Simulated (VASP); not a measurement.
Calculation: PBEsol GGA, VASP's PBE PAW potentials (set 64) (plane waves; VASP).

VASP ran on this input.

POSCAR:
```
CdS
1
    4.1244988075    -0.0000000000     0.0000000000
   -2.0622494038     3.5719206506    -0.0000000000
    0.0000000000     0.0000000000     6.7204484073
Cd S
2 2
Direct
  0.6666670000   0.3333330000   0.9995082001
  0.3333330000   0.6666670000   0.4995082001
  0.6666670000   0.3333330000   0.3754917999
  0.3333330000   0.6666670000   0.8754917999
```

### INCAR
```
SYSTEM = CdS
PREC = Accurate
ENCUT = 400
EDIFF = 1E-7
NELM = 100
ALGO = Normal
LREAL = .FALSE.
LASPH = .TRUE.
ISMEAR = 0
SIGMA = 0.01
GGA = PS
LMAXMIX = 4
LWAVE = .FALSE.
LCHARG = .FALSE.
LOPTICS = .TRUE.
NBANDS = 66
NEDOS = 1001
CSHIFT = 0.1
```

### KPOINTS
```
Regular mesh
0
gamma
11 11 6
0 0 0
```

POTCAR, in this order: Cd S (PBE.64 set). Program: vasp_std.

Output of the run:

OSZICAR:
```
       N       E                     dE             d eps       ncg     rms          rms(c)
DAV:   1     0.273012607284E+03    0.27301E+03   -0.12226E+04  8472   0.408E+02
DAV:   2     0.182798234213E+01   -0.27118E+03   -0.23723E+03  9700   0.150E+02
DAV:   3    -0.145270299753E+02   -0.16355E+02   -0.16128E+02 10106   0.408E+01
DAV:   4    -0.146271629344E+02   -0.10013E+00   -0.10009E+00  9680   0.331E+00
DAV:   5    -0.146276545785E+02   -0.49164E-03   -0.49163E-03  9796   0.206E-01    0.115E+01
DAV:   6    -0.136808839761E+02    0.94677E+00   -0.29353E-01 11608   0.591E+00    0.903E+00
DAV:   7    -0.136349496013E+02    0.45934E-01   -0.18846E-01  9866   0.131E+00    0.378E+00
DAV:   8    -0.136306339780E+02    0.43156E-02   -0.28272E-02  9508   0.870E-01    0.452E-01
DAV:   9    -0.136304189838E+02    0.21499E-03   -0.18746E-03  9892   0.252E-01    0.138E-01
DAV:  10    -0.136305123670E+02   -0.93383E-04   -0.19221E-04  9592   0.623E-02    0.949E-02
DAV:  11    -0.136306040218E+02   -0.91655E-04   -0.83415E-05  9368   0.268E-02    0.381E-02
DAV:  12    -0.136306034478E+02    0.57396E-06   -0.17544E-06  9918   0.454E-03    0.115E-02
DAV:  13    -0.136306057674E+02   -0.23195E-05   -0.12004E-06  9336   0.343E-03    0.158E-03
DAV:  14    -0.136306058309E+02   -0.63500E-07   -0.79650E-08  9680   0.846E-04
   1 F= -.13630606E+02 E0= -.13630606E+02  d E =-.409417E-27
 imaginary and real dielectric function
```

File OUTCAR:
```
------------------------ aborting loop because EDIFF is reached ----------------------------------------
  FORCE on cell =-STRESS in cart. coord.  units (eV):
  Direction    XX          YY          ZZ          XY          YZ          ZX
  --------------------------------------------------------------------------------------
  Total       -0.0679918     -0.0679918     -0.0703016      0.0000000     -0.0000000      0.0000000
  in kB       -1.1002615     -1.1002615     -1.1376387      0.0000000     -0.0000000      0.0000000
  external PRESSURE =      -1.1127206 kB  Pullay stress =       0.0000000 kB
  volume of cell :       99.01
      direct lattice vectors                 reciprocal lattice vectors
     4.124498808  0.000000000  0.000000000     0.242453701  0.139980713  0.000000000
    -2.062249404  3.571920651  0.000000000     0.000000000  0.279961426  0.000000000
     0.000000000  0.000000000  6.720448407     0.000000000  0.000000000  0.148799595
  FREE ENERGIE OF THE ION-ELECTRON SYSTEM (eV)
  ---------------------------------------------------
  free  energy   TOTEN  =       -13.6306058309 eV

  energy  without entropy=      -13.6306058309  energy(sigma->0) =      -13.63060583

 plasma frequency squared (from intraband transitions) (eV^2)
  --------------------------------------------------------------------------------------
       0.000      -0.000       0.000
      -0.000       0.000       0.000
       0.000       0.000       0.000

 plasma frequency squared (from interband transitions, int dw w eps(2)(w)) (eV^2)
  --------------------------------------------------------------------------------------
     317.717       0.000      -0.000      -0.000      -0.000       0.000
      -0.000       0.000     317.717       0.000      -0.000       0.000
      -0.000      -0.000      -0.000      -0.000     317.641       0.000
```
(Selected blocks of OUTCAR.)

The dielectric response may not be converged in the k-mesh; for small gaps it tends to come out too large.

The structure comes from a measured CdS entry (P6_3mc) of the Crystallography Open Database, whose conditions weren't checked. It was relaxed first.
